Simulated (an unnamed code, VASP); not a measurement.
# TeWS in two plane-wave programs, part 2 of 3

One calculation is typed for both programs; each brings its own data sets. How far apart do they land? The cell is taken from a series of runs on this material, whose earlier steps may have relaxed, scaled, displaced or heated it; both programs get it as it stands.

VASP 6.6.1 and the unnamed code.

So far: Set-up; VASP: zone-centre phonons, PBEsol, pair 1.

## Step 3: unnamed code: zone-centre phonons, PBEsol, pair 1

Level of this step: the unnamed code beside VASP: Kohn-Sham DFT, plane waves, PBEsol (unnamed code).

The unnamed code runs on its PAW soft_1 files.

The same cell, functional and mesh now go to the unnamed code, which takes its cutoff from its data sets.

File input.yaml:

```yaml
crystal:
  lattice:
    - [3.2169391628, 0.0, 0.0]
    - [-1.6084695814, 2.7859510374, 0.0]
    - [0.0, 0.0, 30.4]
  atoms:
    - { symbol: W, position: [0.3333333333, 0.6666666667, 0.3326055287] }
    - { symbol: S, position: [0.6666666667, 0.3333333333, 0.3824710006] }
    - { symbol: Te, position: [0.6666666667, 0.3333333333, 0.2684761022] }
  periodic: [true, true, false]
kpoints:
  mp_grid: { grid: [9, 9, 1] }
hamiltonian:
  xc: pbesol
  pseudopotentials: { kind: paw, paw: { folder: soft_1 }, xc_functional: pbe }
scf:
  occupations: { method: fixed }
output:
  eigenvalues: true
phonons:
  method: dfpt
```

The run is started by

```
dft run input.yaml --threads 4 --pin off --max-ram 16384MiB --backend cpu --events-out ev --progress --plain --runs-dir out
```

Numbers of over 12 decimals in the logs are rounded to 6 here.

What it wrote:

```text
Engine: dft, aarch64-unknown-linux-gnu
Pseudopotentials: kind: paw
Pseudopotential: W, paw, valence charge 14, recommended cutoff 420 eV (normal), soft_1/W.paw
Pseudopotential: S, paw, valence charge 6, recommended cutoff 420 eV (normal), soft_1/S.paw
Pseudopotential: Te, paw, valence charge 16, recommended cutoff 420 eV (normal), soft_1/Te.paw
Functional definition: PBEsol
  exchange = pbesol_x
  correlation = pbesol_c
Crystal: 3 atoms, lattice volume = 272.452 Å³
Basis set: ecut = 420 eV, 5381 PW (Γ), exchange–correlation on 48×48×432 points (8 copies of the dense FFT grid, shifted against one another)
Bands: 22, of which v1, the nominal top of the filled ones, is band 18 counted from 1 (17 counted from 0)
Symmetry: 6 space group operations
k-points: 25 of 81 (irreducible under 2 space group operations, time reversal used)
Non-local potential: W, projectors of the file, l = 0: 3, l = 1: 2, l = 2: 2, l = 3: 1
Non-local potential: S, projectors of the file, l = 0: 2, l = 1: 2, l = 2: 1
Non-local potential: Te, projectors of the file, l = 0: 2, l = 1: 2, l = 2: 2, l = 3: 1
PAW form: soft (Blöchl's): semilocal exchange-correlation on the pseudo side does not see the compensation charge
PAW frozen core: W, regenerated for the run's functional, and the local potential with it (the file was generated under x = pbe(κ = 0.804, μ = 0.219515), c = pbe(β = 0.066725))
PAW frozen core: S, regenerated for the run's functional, and the local potential with it (the file was generated under x = pbe(κ = 0.804, μ = 0.219515), c = pbe(β = 0.066725))
PAW frozen core: Te, regenerated for the run's functional, and the local potential with it (the file was generated under x = pbe(κ = 0.804, μ = 0.219515), c = pbe(β = 0.066725))
PAW one-centre angular grid: W, 590 points (default); XC on 64 Gauss nodes
PAW one-centre angular grid: S, 110 points (default); XC on 64 Gauss nodes
PAW one-centre angular grid: Te, 590 points (default); XC on 64 Gauss nodes
Initial density: superposition of atomic densities (neutral atoms: chi_scale 0, normalization atom)
Initial wavefunctions: pseudopotential atomic-orbital guess
Functional: x = pbesol(κ = 0.804, μ = 0.123457), c = pbesol(β = 0.046)
SCF iter   1: F=—  HF=-18045.861869 eV  |F-HF|=—  |Δ(HF+E_count)|=         —  Δρ=1.75e-2  dr2=4.62e0  ethr=3.10e-3  ⟨swp⟩=7.2  Hψ=3400  notcnv=0  defer=40
preconditioner: auto → Resta (q_TF=auto, 1.947 Å⁻¹)  ε∞=2.3  [insulator: Δε(μ)=1.715 eV  Ē_g=8.432 eV  n_scr=18 (ndim 8)  ℏωp=9.5 eV  f_vac=0.748  ε∞_Penn≈2.3  vacuum switching on, ρ_ref=5.2e-3 e/Å³]
SCF iter   2: F=—  HF=-18046.305368 eV  |F-HF|=—  |Δ(HF+E_count)|=   4.43e-1  Δρ=1.94e-2  dr2=1.35e1  ethr=3.10e-3  ⟨swp⟩=6.7  Hψ=1983  notcnv=0  defer=50  recentre
SCF iter   3: F=—  HF=-18045.386291 eV  |F-HF|=—  |Δ(HF+E_count)|=   9.19e-1  Δρ=1.07e-2  dr2=1.11e0  ethr=3.10e-3  ⟨swp⟩=6.3  Hψ=1712  notcnv=0  defer=48
SCF iter   4: F=—  HF=-18045.219713 eV  |F-HF|=—  |Δ(HF+E_count)|=   1.67e-1  Δρ=3.23e-3  dr2=4.42e-2  ethr=3.09e-3  ⟨swp⟩=3.2  Hψ=966  notcnv=0  defer=47
SCF iter   5: F=—  HF=-18045.221627 eV  |F-HF|=—  |Δ(HF+E_count)|=   1.91e-3  Δρ=1.65e-3  dr2=9.40e-3  ethr=1.23e-4  ⟨swp⟩=4.0  Hψ=1380  notcnv=0  defer=50
SCF iter   6: F=—  HF=-18045.220677 eV  |F-HF|=—  |Δ(HF+E_count)|=   9.50e-4  Δρ=7.84e-4  dr2=3.15e-3  ethr=2.61e-5  ⟨swp⟩=4.3  Hψ=1425  notcnv=0  defer=50
SCF iter   7: F=—  HF=-18045.219981 eV  |F-HF|=—  |Δ(HF+E_count)|=   6.96e-4  Δρ=3.20e-4  dr2=5.67e-4  ethr=8.74e-6  ⟨swp⟩=3.2  Hψ=1040  notcnv=0  defer=50
SCF iter   8: F=—  HF=-18045.219884 eV  |F-HF|=—  |Δ(HF+E_count)|=   9.78e-5  Δρ=5.16e-5  dr2=2.35e-5  ethr=1.58e-6  ⟨swp⟩=3.2  Hψ=1198  notcnv=0  defer=49
SCF iter   9: F=—  HF=-18045.219883 eV  |F-HF|=—  |Δ(HF+E_count)|=   9.48e-7  Δρ=2.06e-5  dr2=2.06e-6  ethr=6.52e-8  ⟨swp⟩=3.7  Hψ=1157  notcnv=0  defer=48
SCF iter  10: F=—  HF=-18045.219879 eV  |F-HF|=—  |Δ(HF+E_count)|=   3.95e-6  Δρ=5.46e-6  dr2=8.15e-8  ethr=5.73e-9  ⟨swp⟩=3.6  Hψ=1295  notcnv=0  defer=47
SCF iter  11: F=—  HF=-18045.219879 eV  |F-HF|=—  |Δ(HF+E_count)|=   1.44e-8  Δρ=2.22e-6  dr2=1.65e-8  ethr=2.27e-10  ⟨swp⟩=3.6  Hψ=1291  notcnv=0  defer=47
SCF iter  12: F=—  HF=-18045.219879 eV  |F-HF|=—  |Δ(HF+E_count)|=  3.49e-10  Δρ=9.81e-7  dr2=4.01e-8  ethr=4.59e-11  ⟨swp⟩=3.7  Hψ=1286  notcnv=0  defer=47
SCF iter  13: F=—  HF=-18045.219879 eV  |F-HF|=—  |Δ(HF+E_count)|=   2.86e-9  Δρ=3.72e-7  dr2=2.99e-10  ethr=4.59e-11  ⟨swp⟩=2.3  Hψ=655  notcnv=0  defer=47
SCF iter  14: F=—  HF=-18045.219879 eV  |F-HF|=—  |Δ(HF+E_count)|=  4.77e-10  Δρ=1.28e-7  dr2=1.42e-10  ethr=1.00e-12  ⟨swp⟩=23.5  Hψ=6742  notcnv=0
SCF iter  15: F=-18045.219879 eV  HF=-18045.219879 eV  |F-HF|=1.09e-11  |Δ(HF+E_count)|=  5.46e-11  Δρ=4.17e-8  dr2=1.36e-11  ethr=1.00e-12  ⟨swp⟩=10.6  Hψ=3474  notcnv=0
SCF 1 converged in 15 iterations: F = -18045.219879 eV  dr2 = 1.36e-11
  greatest PAW one-centre occupation: 0.999 electrons in one spin orbital (limit 2), on the W atom at site 0 (counted from 0), in its partial waves of l = 0
DFPT response loops at Γ: preconditioner auto → none (the input reference at scf.mixing.eps_inf says where Resta's filter doesn't serve); β = 0.50; Broyden in place of MSR1
SCF converged after 15 iterations
Free energy (F): -18045.219879 eV
Harris-Foulkes:  -18045.219879 eV  (|F-HF|=1.09e-11)
Internal energy: -18045.219879 eV  (E = F + TS)
E sigma→0 (E₀):  -18045.219879 eV
Fermi energy:    -5.294516 eV
--- Per-component energies (eV) ---
  E_band       = -1017.754720
  E_kinetic    = 705.609434
  E_local      = -80607.898130  (includes V_loc(G=0)·N_el)
  E_nonlocal   = 81.620569
  E_hartree    = 39896.683554
  E_xc         = -477.382870
  E_vxc        = -418.210943  (∫ρ·V_xc dr)
  E_paw        = -13638.343284  (= ΣΔE_a)
  E_vpaw       = -572.242555  (= ΣTr[D̂ρ^β])
  E_aug_tail   = 0.000236  (compensation charges beyond the density's cutoff)
  E_ewald      = 35993.831993
  E_core_change = 0.658618  (= ΣΔE_core)
  E_smearing   = -0.000000  (= −TS)
  E_closure    = -0.000000  (closes the sum)
  Σ components = -18045.219879   (vs F -18045.219879, Δ=0.00e0)
--- Band table (eV; the first three rows and the last of 25) ---
  k-point 0: bands = [... 14 lower, -7.6618, -5.6041, -5.6041, -5.3224, -1.9827 (-1.9827°), -1.9827 (-1.9827°), -1.4057, -0.6480]
  k-point 1: bands = [... 14 lower, -7.5818, -6.0733, -5.7734, -5.2945, -2.2711 (-2.2711°), -1.8966 (-1.8966°), -1.8244, -1.0831]
  k-point 2: bands = [... 14 lower, -7.5878, -6.9729, -5.8338, -5.7245, -3.3507, -2.2083, -1.9472, -0.7818]
  k-point 24: bands = [... 14 lower, -8.6419, -7.8901, -6.9047, -5.5909, -3.6421, -2.1634, -1.9409, -0.6227]
  ° read free of the cell's end (the report's vacuum.weakly_bound_levels)
--- Phonons (Γ-DFPT): 6 representative perturbations + reference, on 25 of 81 k-points (Σ response iterations 26) ---
  k mesh reduced under 2 symmetry operations, with k and −k counted as one. Each operation leaves every solved perturbation unchanged. A smaller set is not used because it would not reduce the number of displacements times k-points to solve
  ASR residual: 8.829e-5 → 0.000e0 eV/Å²; symmetrization residual: 1.522e-5 eV/Å²
  ASR residual per site (eV/Å²): 7.31e-5 8.83e-5 7.20e-5
  Γ frequencies (cm⁻¹): 0.00 0.00 0.00 152.19 152.19 218.34 328.04 328.04 409.89
  non-analytic LO–TO correction: not included (Born effective charges unavailable; polar crystals: no LO–TO splitting at Γ)
```

Wall time 30 s (4 threads of Arm Neoverse V2, shared host); peak memory 1 GiB.

Reading the cycles: dr2 is the Hartree energy of the density residual (eV), the measure of convergence; HF is the Harris–Foulkes estimate of the energy, which meets the free energy F at convergence.

## Step 4: Differences

Known differences besides the potentials themselves: fixed occupations in the unnamed code, narrow Gaussian smearing in VASP; the unnamed code cuts the interaction across the vacuum, VASP repeats the sheet without a dipole correction; the data sets hold 36 valence electrons in the unnamed code (on its PAW soft_1 files) and 18 in VASP; the cutoff is 420 eV in the unnamed code and 600 eV in VASP; the unnamed code makes its cores anew for this functional, VASP keeps those of its PBE data sets. Total energies have different zeros and are not compared.

The two programs side by side:

```
                  quantity  unnamed  VASP  difference
optical mode 1 to 2 (cm⁻¹)   152.2  152.2     +0.01 %
     optical mode 3 (cm⁻¹)   218.3  219.1     -0.35 %
optical mode 4 to 5 (cm⁻¹)   328.0  329.8     -0.54 %
     optical mode 6 (cm⁻¹)   409.9  413.3     -0.84 %
```

Modes are paired by rising frequency, not by their patterns, so a pair may set unlike modes beside each other; they are those without the splitting of longitudinal modes. Where the cell holds vacuum, a pressure given here is an average over it and none of the material.

## Step 5: VASP: zone-centre phonons, PBEsol, pair 2

Second derivatives magnify differences that forces hide, and they need a tight electronic threshold.

File INCAR:

```
SYSTEM = TeWS
PREC = Accurate
ENCUT = 600
EDIFF = 1E-08
NELM = 120
ISMEAR = 0
SIGMA = 0.01
LREAL = .FALSE.
ALGO = Normal
GGA = PS
NBANDS = 15
LASPH = .TRUE.
LORBIT = 11
LWAVE = .FALSE.
LCHARG = .FALSE.
ISIF = 2
IBRION = 8
GGA_COMPAT = .FALSE.
EFERMI = MIDGAP
NELMDL = -8
KPAR = 2
```

File POSCAR:

```
TeWS
1.0
    3.2501034840      0.0000000000      0.0000000000
   -1.6250517420      2.8146721821      0.0000000000
    0.0000000000      0.0000000000     30.4000000000
W S Te
1 1 1
Direct
    0.3333333333      0.6666666667      0.3325842918
    0.6666666666      0.3333333334      0.3820200492
    0.6666666666      0.3333333334      0.2689482905
```

File KPOINTS:

```
Automatic mesh
0
Gamma
9 9 1
0 0 0
```

The projector-augmented-wave data sets are W, S and Te (PBE family, release 64).

The run is started by

```
mpirun -np 2 vasp_std
```

What it wrote:

```text
[banner, memory and clock lines left out]
running    2 mpi-ranks, on    1 nodes
[...]
[... a notice as in an earlier step ...]

 LDA part: xc-table for (Slater+PW92), standard interpolation
 POSCAR, INCAR and KPOINTS ok, starting setup
[...]
entering main loop
       N       E                     dE             d eps       ncg     rms          rms(c)
DAV:   1     0.137000147896E+03    0.13700E+03   -0.60183E+03   360   0.944E+02
DAV:   2    -0.728177020927E+01   -0.14428E+03   -0.13431E+03   638   0.159E+02
DAV:   3    -0.236343151527E+02   -0.16353E+02   -0.16194E+02   514   0.664E+01
DAV:   4    -0.240329559970E+02   -0.39864E+00   -0.39559E+00   451   0.133E+01
[...]
DAV:  30    -0.229517334299E+02   -0.84197E-07    0.14210E-10   320   0.997E-05    0.410E-05
DAV:  31    -0.229517334480E+02   -0.18161E-07    0.69102E-10   362   0.571E-05    0.506E-05
DAV:  32    -0.229517334529E+02   -0.49226E-08    0.81995E-10   327   0.281E-05
   1 F= -.22951733E+02 E0= -.22951733E+02  d E =0.000000E+00
[...]
RMM:  10    -0.332298524182E-01    0.34021E-07    0.77408E-09  2302   0.146E-05    0.133E-05
RMM:  11    -0.332298325654E-01    0.19853E-07   -0.27992E-09  2281   0.806E-06    0.324E-06
RMM:  12    -0.332298303768E-01    0.21886E-08   -0.94589E-09  2068   0.450E-06    0.174E-06
 first order change of Fermi-energy  -0.66181E-05
 force on displaced ion       3 direction 1 :  -7.129   0.001  -0.001
 Linear response progress:
  Degree of freedom:   6/  6
       N       E                     dE             d eps       ncg     rms          rms(c)
RMM:   1    -0.962430844942E-01   -0.96243E-01    0.49826E-02   845   0.114E+00
RMM:   2    -0.955366904538E-01    0.70639E-03   -0.21776E-03   578   0.299E-01    0.238E-01
RMM:   3    -0.953748424926E-01    0.16185E-03   -0.47466E-04   603   0.125E-01    0.197E-01
RMM:   4    -0.953942878182E-01   -0.19445E-04   -0.24687E-04   611   0.717E-02    0.717E-02
[...]
RMM:  16    -0.953930783464E-01   -0.16917E-07   -0.44029E-08   699   0.883E-05    0.155E-05
RMM:  17    -0.953931118776E-01   -0.33531E-07   -0.98063E-08   688   0.460E-05    0.105E-05
RMM:  18    -0.953931217118E-01   -0.98343E-08   -0.96174E-09   662   0.213E-05    0.543E-06
 first order change of Fermi-energy   0.28006E+00
 force on displaced ion       3 direction 3 :   0.000  -0.000 -14.164
 Linear response finished
```

Parts of OUTCAR (step 5):

```text
  Total        1.7109765      1.7109765     -0.1078151      0.0000000      0.0000000      0.0000000
  in kB        9.8572562      9.8572562     -0.6211429      0.0000000      0.0000000      0.0000000
  external PRESSURE =       6.3644565 kB  Pullay stress =       0.0000000 kB

 POSITION                                       TOTAL-FORCE (eV/Angst)
 -----------------------------------------------------------------------------------
     -0.00000      1.87645     10.11056         0.000000      0.000000     -0.007612
      1.62505      0.93822     11.61341         0.000000     -0.000000     -0.024520
      1.62505      0.93822      8.17603        -0.000000      0.000000      0.032132
 -----------------------------------------------------------------------------------
    total drift:                                0.000000     -0.000000     -0.000134

[... 1 part as in an earlier step ...]

[... 1 further part left out ...]
```

## Step 6: unnamed code: zone-centre phonons, PBEsol, pair 2

The same cell, functional and mesh now go to the unnamed code, which takes its cutoff from its data sets.

The cell is taken from a series of runs on this material, whose earlier steps may have relaxed, scaled, displaced or heated it; both programs get it as it stands.

input.yaml, the sections that differ from step 3:

```yaml
crystal:
  lattice:
    - [3.250103484, 0.0, 0.0]
    - [-1.625051742, 2.8146721821, 0.0]
    - [0.0, 0.0, 30.4]
  atoms:
    - { symbol: W, position: [0.3333333333, 0.6666666667, 0.3325842918] }
    - { symbol: S, position: [0.6666666667, 0.3333333333, 0.3820200492] }
    - { symbol: Te, position: [0.6666666667, 0.3333333333, 0.2689482905] }
  periodic: [true, true, false]
# kpoints, hamiltonian, scf, output, phonons: as in step 3
```

The run is started by

```
dft run input.yaml --threads 4 --pin off --max-ram 16384MiB --backend cpu --events-out ev --progress --plain --runs-dir out
```

What it wrote:

```text
[...]
Crystal: 3 atoms, lattice volume = 278.098 Å³
Basis set: ecut = 420 eV, 5537 PW (Γ), exchange–correlation on 48×48×432 points (8 copies of the dense FFT grid, shifted against one another)
Bands: 22, of which v1, the nominal top of the filled ones, is band 18 counted from 1 (17 counted from 0)
Symmetry: 6 space group operations
k-points: 25 of 81 (irreducible under 2 space group operations, time reversal used)
[...]
k-point 2: bands = [... 14 lower, -7.6959, -6.9841, -5.9772, -5.7058, -3.3641, -2.3147, -2.0247, -0.9172]
  k-point 24: bands = [... 14 lower, -8.6219, -7.9072, -6.9026, -5.6276, -3.6392, -2.3136, -1.9986, -0.7209]
  ° read free of the cell's end (the report's vacuum.weakly_bound_levels)
[...]
ASR residual: 1.387e-4 → 0.000e0 eV/Å²; symmetrization residual: 1.258e-5 eV/Å²
  ASR residual per site (eV/Å²): 1.39e-4 3.21e-5 4.17e-5
  Γ frequencies (cm⁻¹): 0.00 0.00 0.00 152.75 152.75 218.30 325.55 325.55 405.38
[...]
[key lines of the parts left out:]
SCF converged after 13 iterations
Free energy (F): -18045.267657 eV
Fermi energy:    -5.238342 eV
```

The job ended after 31 s (4 threads of Arm Neoverse V2, shared host; peak memory 1 GiB).

## Step 7: Comparison

What differs besides the data sets and the points named for the pairs above, as far as they apply: the data sets hold 36 valence electrons in the unnamed code (on its PAW soft_1 files) and 18 in VASP. Total energies have different zeros and are not compared.

The two programs side by side:

```
                  quantity  unnamed  VASP  difference
optical mode 1 to 2 (cm⁻¹)   152.8  152.7     +0.01 %
     optical mode 3 (cm⁻¹)   218.3  219.0     -0.33 %
optical mode 4 to 5 (cm⁻¹)   325.6  327.2     -0.52 %
     optical mode 6 (cm⁻¹)   405.4  408.7     -0.82 %
```

Modes are paired by rising frequency, not by their patterns, so a pair may set unlike modes beside each other; they are those without the splitting of longitudinal modes. Where the cell holds vacuum, a pressure given here is an average over it and none of the material.

(Continued in part 3 of 3.)

[Lines on the potential files, build, host, timing and source positions are cut from VASP's logs without a mark.]

[Logs are printed without paths, hosts, clocks, repeated set-up lines and the standing remarks that a program may print on its own settings, such as how far it seeks lower states.]

[Hosts, paths, dates, database ids (printed as entryN), source tags and the programs' standing remarks are cut or masked in the printed files.]

[VASP runs that did not converge can be left out without a line of their own.]
